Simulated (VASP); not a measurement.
These are PBEsol GGA, VASP's PBE PAW potentials (set 64) (plane waves; VASP) values and carry that method's errors.

VASP input:

### INCAR
```
SYSTEM = Na2S
PREC = Accurate; ENCUT = 500; LREAL = .False.
LASPH = .True.
EDIFF = 1E-6; NELM = 100; ALGO = Normal
ISMEAR = 0; SIGMA = 0.05
GGA = PS
IBRION = 2; NSW = 40; ISIF = 3
EDIFFG = -0.02; PSTRESS = 100
LWAVE = .False.; LCHARG = .False.
```

### POSCAR
```
Na2S
1
    0.0000000000     3.0303006010     3.0303006010
    3.0303006010     0.0000000000     3.0303006010
    3.0303006010     3.0303006010     0.0000000000
Na S
2 1
Direct
  0.2500000000   0.2500000000   0.2500000000
  0.7500000000   0.7500000000   0.7500000000
  0.0000000000   0.0000000000   0.0000000000
```

### KPOINTS
```
Automatic mesh
0
Gamma
6 6 6
0 0 0
```

POTCAR, in this order: Na_pv S (PBE.64 set). Program: vasp_std.

### Question
Estimate the energy per atom (σ→0, without the PV term) and band gap (on the k-mesh).

### Answer

- energy per atom (σ→0) = -3.344 eV/atom
- band gap (on the k-mesh) = 3.18 eV

OSZICAR:
```
...
DAV:   7    -0.100317278361E+02    0.70348E-01   -0.25196E-01   546   0.298E+00    0.188E+00
DAV:   8    -0.100316335764E+02    0.94260E-04   -0.10605E-02   484   0.125E+00    0.279E-01
DAV:   9    -0.100322083914E+02   -0.57482E-03   -0.22420E-03   592   0.547E-01    0.123E-01
DAV:  10    -0.100323148246E+02   -0.10643E-03   -0.41486E-04   454   0.159E-01    0.436E-02
DAV:  11    -0.100323224018E+02   -0.75772E-05   -0.36858E-05   466   0.870E-02    0.303E-02
DAV:  12    -0.100323242212E+02   -0.18194E-05   -0.10560E-05   514   0.220E-02    0.194E-02
DAV:  13    -0.100323235789E+02    0.64227E-06   -0.99577E-07   368   0.511E-03
   1 F= -.65587496E+01 E0= -.65587496E+01  d E =-.655875E+01
```

The compound is Na2S in the antifluorite structure. It was relaxed first under an external pressure of 10 GPa. With PSTRESS set, F and E0 in the last OSZICAR line are enthalpies, which include the PV term; the energy per atom leaves it out.
